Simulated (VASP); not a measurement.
All values below come from r2SCAN meta-GGA, VASP's PBE PAW potentials (set 64) (plane waves; VASP 6.6.1).

VASP input:

File KPOINTS:
```
Automatic mesh
0
Gamma
10 10 10
0 0 0
```

**POSCAR**
```
Ba
1
   -2.0189732027     2.0189732027     2.0189732027
    2.0189732027    -2.0189732027     2.0189732027
    2.0189732027     2.0189732027    -2.0189732027
Ba
1
Direct
  0.0000000000   0.0000000000   0.0000000000
```

### INCAR
```
# general
SYSTEM  = Ba
PREC    = Accurate
ENCUT   = 480
LREAL   = F
LASPH   = T

# electronic loop
EDIFF   = 1E-7
NELM    = 100
ALGO    = Normal
LMAXMIX = 4
LMIXTAU = T

# smearing
ISMEAR  = 1
SIGMA   = 0.1

# functional
METAGGA = R2SCAN

# ions
IBRION  = 2
NSW     = 40
ISIF    = 3
EDIFFG  = -0.01
PSTRESS = 150

# output
LWAVE   = F
LCHARG  = F
```

POTCAR, in this order: Ba_sv (PBE.64 set). Program: vasp_std.

What VASP printed:

OSZICAR:
```
       N       E                     dE             d eps       ncg     rms          rms(c)
DAV:   1     0.218413940816E+02    0.21841E+02   -0.50046E+03   846   0.970E+02
DAV:   2    -0.273123354062E+02   -0.49154E+02   -0.48418E+02  1110   0.162E+02
DAV:   3    -0.285999230078E+02   -0.12876E+01   -0.12841E+01  1060   0.272E+01
DAV:   4    -0.286246643861E+02   -0.24741E-01   -0.24685E-01  1186   0.309E+00
DAV:   5    -0.286250968755E+02   -0.43249E-03   -0.43236E-03  1080   0.253E-01    0.612E+00
DAV:   6    -0.250866940373E+02    0.35384E+01   -0.12571E+00  1110   0.720E+00    0.249E+00
DAV:   7    -0.254755616737E+02   -0.38887E+00   -0.37940E-01   886   0.751E+00    0.110E+00
DAV:   8    -0.253102387485E+02    0.16532E+00   -0.35221E-01  1043   0.512E+00    0.374E-01
DAV:   9    -0.254323754041E+02   -0.12214E+00   -0.13718E-01  1019   0.278E+00    0.188E-01
DAV:  10    -0.254573859160E+02   -0.25011E-01   -0.42707E-02  1042   0.160E+00    0.174E-01
DAV:  11    -0.254610671752E+02   -0.36813E-02   -0.25089E-03   890   0.556E-01    0.195E-01
DAV:  12    -0.254616014686E+02   -0.53429E-03   -0.23559E-03   868   0.523E-01    0.323E-02
DAV:  13    -0.254642169227E+02   -0.26155E-02   -0.15550E-03   882   0.422E-01    0.252E-02
DAV:  14    -0.254642863681E+02   -0.69445E-04   -0.11417E-04  1184   0.997E-02    0.243E-02
DAV:  15    -0.254643013629E+02   -0.14995E-04   -0.21684E-04   911   0.192E-01    0.175E-02
DAV:  16    -0.254643599646E+02   -0.58602E-04   -0.98536E-05   853   0.122E-01    0.639E-03
DAV:  17    -0.254643598719E+02    0.92696E-07   -0.46134E-06   906   0.316E-02    0.444E-03
DAV:  18    -0.254643610513E+02   -0.11793E-05   -0.14681E-06   892   0.186E-02    0.977E-04
DAV:  19    -0.254643610445E+02    0.67753E-08   -0.73904E-08   730   0.401E-03
   1 F= -.22382363E+02 E0= -.22381789E+02  d E =-.223824E+02
```

File OUTCAR:
```
------------------------ aborting loop because EDIFF is reached ----------------------------------------
  FORCE on cell =-STRESS in cart. coord.  units (eV):
  Direction    XX          YY          ZZ          XY          YZ          ZX
  --------------------------------------------------------------------------------------
  Total        3.0822713      3.0822713      3.0822713      0.0000000      0.0000000      0.0000000
  in kB      150.0133071    150.0133071    150.0133071      0.0000000      0.0000000      0.0000000
  external PRESSURE =       0.0133071 kB  Pullay stress =     150.0000000 kB
  volume of cell :       32.92
      direct lattice vectors                 reciprocal lattice vectors
    -2.018973203  2.018973203  2.018973203     0.000000000  0.247650637  0.247650637
     2.018973203 -2.018973203  2.018973203     0.247650637  0.000000000  0.247650637
     2.018973203  2.018973203 -2.018973203     0.247650637  0.247650637  0.000000000
 POSITION                                       TOTAL-FORCE (eV/Angst)
 -----------------------------------------------------------------------------------
      0.00000      0.00000      0.00000        -0.000000     -0.000000      0.000000
 -----------------------------------------------------------------------------------
    total drift:                               -0.000000     -0.000000      0.000000
  FREE ENERGIE OF THE ION-ELECTRON SYSTEM (eV)
  ---------------------------------------------------
  free  energy   TOTEN  =       -25.4643610445 eV

  energy  without entropy=      -25.4626381001  energy(sigma->0) =      -25.46378673
  enthalpy is  TOTEN    =       -22.3823631896 eV   P V=        3.0819978549

 reached required accuracy - stopping structural energy minimisation
```
(Selected blocks of OUTCAR.)

The crystal is elemental Ba, held in the bcc structure by symmetry. It was relaxed first under an external pressure of 15 GPa, where real barium is no longer bcc, so this is a hypothetical phase.
